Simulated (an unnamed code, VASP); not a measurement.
**Cu8Cl (Cl/Cu(110)) in two plane-wave programs**

One calculation is typed for both programs; each brings its own data sets. How far apart do they land? Of the first pair: The structure shown is the start of the unnamed-code relaxation below; VASP solves that cell, so the two are compared at the walk's first step.

Calculated with the unnamed code; plane waves, with VASP 6.6.1 beside it; PBE.

### Step 1. The structure

The cell holds 18 atoms: 16 Cu and 2 Cl. Its edges and angles: a = 7.220 Å, b = 5.105 Å, c = 22.755 Å, α = 90.0°, β = 90.0°, γ = 90.0°. Vacuum lies along c.

### Step 2. The unnamed code: relaxation, PBE

The unnamed code runs on its default PAW (the set named soft_2) files.

The two programs are compared at the cell with which this relaxation starts, whose forces are those of its first step.

input.yaml

```yaml
crystal:
  lattice:
    - [7.22, 0.0, 0.0]
    - [0.0, 5.1053109602, 0.0]
    - [0.0, 0.0, 22.7552629733]
  atoms:
    - { symbol: Cu, position: [0.25, 0.25, 0.3955128979] }
    - { symbol: Cu, position: [0.0, 0.0, 0.4516022405] }
    - { symbol: Cu, position: [0.25, 0.25, 0.511033236] }
    - { symbol: Cu, position: [0.0, 0.0, 0.562289298] }
    - { symbol: Cu, position: [0.25, 0.75, 0.3955128979] }
    - { symbol: Cu, position: [0.0, 0.5, 0.4516022405] }
    - { symbol: Cu, position: [0.25, 0.75, 0.511033236] }
    - { symbol: Cu, position: [0.0, 0.5, 0.562289298] }
    - { symbol: Cu, position: [0.75, 0.25, 0.3955128979] }
    - { symbol: Cu, position: [0.5, 0.0, 0.4516022405] }
    - { symbol: Cu, position: [0.75, 0.25, 0.511033236] }
    - { symbol: Cu, position: [0.5, 0.0, 0.562289298] }
    - { symbol: Cu, position: [0.75, 0.75, 0.3955128979] }
    - { symbol: Cu, position: [0.5, 0.5, 0.4516022405] }
    - { symbol: Cu, position: [0.75, 0.75, 0.511033236] }
    - { symbol: Cu, position: [0.5, 0.5, 0.562289298] }
    - { symbol: Cl, position: [0.25, 0.25, 0.6044871021] }
    - { symbol: Cl, position: [0.75, 0.25, 0.6044871021] }
kpoints:
  mp_grid: { grid: [6, 6, 1] }
hamiltonian:
  xc: pbe
scf:
  occupations: { method: fermi_dirac, width: 0.1 }
  convergence: { dr2_threshold: 1.0e-08 }
efield:
  axis: 3
  dipole_correction: true
  ramp_position: 0.97
  ramp_width: 0.06
relax:
  f_tol: 0.02
  max_steps: 60
  constraints: [{ sites: [0, 1, 4, 5, 8, 9, 12, 13] }]
output:
  dos: { projected: true, e_range: [-8, 4] }
  write_potential: true
  write_density: true
  volumetric_format: npy
  elf: true
```

Started as:

```sh
dft run input.yaml --threads 4 --pin off --max-ram 16384MiB --backend cpu --events-out ev --progress --plain --runs-dir out
```

Numbers of over 12 decimals in the logs are rounded to 6 here.

Log:

```text
Engine: dft, aarch64-unknown-linux-gnu
Pseudopotentials: kind: paw
Pseudopotential: Cu, paw, valence charge 19, recommended cutoff 420 eV (normal), Cu.paw
Pseudopotential: Cl, paw, valence charge 7, recommended cutoff 420 eV (normal), Cl.paw
Functional definition: PBE
  parameter kappa = 0.804
  parameter beta = 0.066725
  exchange = pbe_x(kappa = kappa, mu = beta*pi^2/3)
  correlation = pbe_c(beta = beta)
Crystal: 18 atoms, lattice volume = 838.767 Å³
Basis set: ecut = 420 eV, 16361 PW (Γ), exchange–correlation on 100×72×320 points (8 copies of the dense FFT grid, shifted against one another)
Bands: 191, of which v1, the nominal top of the filled ones, is band 159 counted from 1 (158 counted from 0)
Symmetry: 8 space group operations
Space group: Pmm2 (ITA 25), of the structure as read, at distance tolerance 9.4e-5 Å
k-points: 16 of 36
Non-local potential: Cu, projectors of the file, l = 0: 3, l = 1: 2, l = 2: 3, l = 3: 1
Non-local potential: Cl, projectors of the file, l = 0: 2, l = 1: 2, l = 2: 2
PAW form: soft (Blöchl's): semilocal exchange-correlation on the pseudo side does not see the compensation charge
PAW one-centre angular grid: Cu, 590 points (default); XC on 64 Gauss nodes
PAW one-centre angular grid: Cl, 110 points (default); XC on 64 Gauss nodes
Initial density: superposition of atomic densities (neutral atoms: chi_scale 0, normalization atom), corrected by the library's trained network
Initial wavefunctions: pseudopotential atomic-orbital guess
Functional: x = pbe(κ = 0.804, μ = 0.219515), c = pbe(β = 0.066725)
SCF iter   1: F=—  HF=-108156.364156 eV  |F-HF|=—  |Δ(HF+E_count)|=         —  Δρ=3.52e-3  dr2=3.32e-1  ethr=1.77e-3  p=0.166 e·Å  D=3.58e-2 V/Å  ΔV_dip=-0.81 eV  dr2_dipole=5.79e-2  V_vac-E_F(+/−)=3.61/4.42 eV  ⟨swp⟩=8.8  Hψ=14473  notcnv=0  defer=148
efield: sawtooth ramp at fractional position 0.9700 (set: `efield.ramp_position`, or a place that a band, a saddle search or an elastic batch's reference lends), width 0.0600; the density the first Hamiltonian is built on has a dipole p = 0.166 e·Å; the dipole correction subtracts the counter field D = 3.58e-2 V/Å, which shifts the + side's vacuum level by -0.81 eV against the − side's; the planar-averaged density in the ramp window peaks in size at 6.6e-6 e/Å³
preconditioner: auto → LDOS  [metal: Δε(μ)=0.022 eV  Ē_g=7.873 eV  σ=0.100 eV  W_gap=0.06  n_scr=178 (ndim 8)  ℏωp=17.7 eV  f_vac=0.684  D(μ)=5.27/eV (n_scr^D=16)  β→1.0]
SCF iter   2: F=—  HF=-108156.408958 eV  |F-HF|=—  |Δ(HF+E_count)|=   4.48e-2  Δρ=7.41e-3  dr2=3.08e-1  ethr=1.04e-4  p=0.072 e·Å  D=1.56e-2 V/Å  ΔV_dip=-0.36 eV  dr2_dipole=3.73e-3  V_vac-E_F(+/−)=4.12/4.48 eV  ⟨swp⟩=2.7  Hψ=6127  notcnv=0  defer=297
SCF iter   3: F=—  HF=-108156.404253 eV  |F-HF|=—  |Δ(HF+E_count)|=   4.71e-3  Δρ=6.94e-3  dr2=2.24e-1  ethr=9.69e-5  p=0.075 e·Å  D=1.62e-2 V/Å  ΔV_dip=-0.37 eV  dr2_dipole=2.16e-4  V_vac-E_F(+/−)=4.12/4.49 eV  ⟨swp⟩=2.2  Hψ=5521  notcnv=0  defer=297
SCF iter   4: F=—  HF=-108156.357927 eV  |F-HF|=—  |Δ(HF+E_count)|=   4.63e-2  Δρ=2.79e-3  dr2=3.69e-2  ethr=7.03e-5  p=0.077 e·Å  D=1.66e-2 V/Å  ΔV_dip=-0.38 eV  dr2_dipole=2.18e-5  V_vac-E_F(+/−)=4.10/4.48 eV  ⟨swp⟩=2.0  Hψ=4503  notcnv=0  defer=295
SCF iter   5: F=—  HF=-108156.348624 eV  |F-HF|=—  |Δ(HF+E_count)|=   9.30e-3  Δρ=6.31e-4  dr2=1.95e-3  ethr=1.16e-5  p=0.078 e·Å  D=1.69e-2 V/Å  ΔV_dip=-0.38 eV  dr2_dipole=2.72e-6  V_vac-E_F(+/−)=4.10/4.48 eV  ⟨swp⟩=2.1  Hψ=5516  notcnv=0  defer=295
SCF iter   6: F=—  HF=-108156.348056 eV  |F-HF|=—  |Δ(HF+E_count)|=   5.68e-4  Δρ=1.19e-4  dr2=8.72e-5  ethr=6.12e-7  p=0.078 e·Å  D=1.67e-2 V/Å  ΔV_dip=-0.38 eV  dr2_dipole=1.02e-6  V_vac-E_F(+/−)=4.10/4.49 eV  ⟨swp⟩=2.9  Hψ=6141  notcnv=0  defer=295
SCF iter   7: F=—  HF=-108156.348182 eV  |F-HF|=—  |Δ(HF+E_count)|=   1.25e-4  Δρ=1.29e-4  dr2=9.99e-5  ethr=2.74e-8  p=0.078 e·Å  D=1.69e-2 V/Å  ΔV_dip=-0.38 eV  dr2_dipole=2.91e-6  V_vac-E_F(+/−)=4.11/4.49 eV  ⟨swp⟩=2.4  Hψ=5753  notcnv=0  defer=295
SCF iter   8: F=—  HF=-108156.348176 eV  |F-HF|=—  |Δ(HF+E_count)|=   5.68e-6  Δρ=7.59e-5  dr2=3.37e-5  ethr=2.74e-8  p=0.078 e·Å  D=1.69e-2 V/Å  ΔV_dip=-0.38 eV  dr2_dipole=6.40e-7  V_vac-E_F(+/−)=4.11/4.49 eV  ⟨swp⟩=2.0  Hψ=3701  notcnv=0  defer=295
SCF iter   9: F=—  HF=-108156.348173 eV  |F-HF|=—  |Δ(HF+E_count)|=   3.19e-6  Δρ=1.61e-5  dr2=1.93e-6  ethr=1.06e-8  p=0.078 e·Å  D=1.69e-2 V/Å  ΔV_dip=-0.38 eV  dr2_dipole=8.68e-8  V_vac-E_F(+/−)=4.11/4.49 eV  ⟨swp⟩=2.0  Hψ=4115  notcnv=0  defer=295
SCF iter  10: F=—  HF=-108156.347840 eV  |F-HF|=—  |Δ(HF+E_count)|=   3.33e-4  Δρ=1.07e-5  dr2=6.08e-7  ethr=6.08e-10  p=0.078 e·Å  D=1.69e-2 V/Å  ΔV_dip=-0.39 eV  dr2_dipole=1.05e-12  V_vac-E_F(+/−)=4.11/4.49 eV  ⟨swp⟩=2.6  Hψ=5326  notcnv=0  defer=298
[...]
k-point 1: bands = [... 155 lower, -0.6035, -0.3419, 0.2323, 0.4403, 0.8649, 0.9946, 1.1593, 1.2154, ... 28 higher]
  k-point 2: bands = [... 155 lower, -0.5225, -0.4332, -0.0265, 0.2027, 0.3217, 0.9578, 1.3842, 1.4966, ... 28 higher]
  k-point 15: bands = [... 155 lower, -0.7849, -0.0942, -0.0942, 0.4094, 0.4094, 2.2005, 2.2005, 2.6185, ... 28 higher]
--- Relaxed structure (6 steps of the walk, 6 accepted, 0 SCFs on fresh bases) ---
  F+E_penalty+E_count = -108157.84592751 eV   max|allowed force component| = 3.546e-3 eV/Å
  atoms:
    - { symbol: Cu, position: [0.25, 0.25, 0.395513] }
    - { symbol: Cu, position: [0.0, 0.0, 0.451602] }
    - { symbol: Cu, position: [0.25, 0.25, 0.505949] }
    - { symbol: Cu, position: [1.0652924416832454e-18, -0.000544399, 0.564319] }
    - { symbol: Cu, position: [0.25, 0.75, 0.395513] }
    - { symbol: Cu, position: [0.0, 0.5, 0.451602] }
    - { symbol: Cu, position: [0.25, 0.75, 0.509393] }
    - { symbol: Cu, position: [1.0652924416832454e-18, 0.500544, 0.564319] }
    - { symbol: Cu, position: [0.750000, 0.25, 0.395513] }
    - { symbol: Cu, position: [0.5, 0.0, 0.451602] }
    - { symbol: Cu, position: [0.750000, 0.25, 0.505949] }
    - { symbol: Cu, position: [0.5, -0.000544399, 0.564319] }
    - { symbol: Cu, position: [0.750000, 0.75, 0.395513] }
    - { symbol: Cu, position: [0.5, 0.5, 0.451602] }
    - { symbol: Cu, position: [0.750000, 0.75, 0.509393] }
    - { symbol: Cu, position: [0.5, 0.500544, 0.564319] }
    - { symbol: Cl, position: [0.25, 0.25, 0.626708] }
    - { symbol: Cl, position: [0.750000, 0.25, 0.626708] }
```

Run time: 12 min. Hardware: 4 threads of Arm Neoverse V1, shared host; peak memory 4.6 GiB.

[end of part 1 of 3]

[Lines on the potential files, build, host, timing and source positions are cut from VASP's logs without a mark.]

[Logs are printed without paths, hosts, clocks, repeated set-up lines and the standing remarks that a program may print on its own settings, such as how far it seeks lower states.]

[Hosts, paths, dates, database ids (printed as entryN), source tags and the programs' standing remarks are cut or masked in the printed files.]

[VASP runs that did not converge can be left out without a line of their own.]
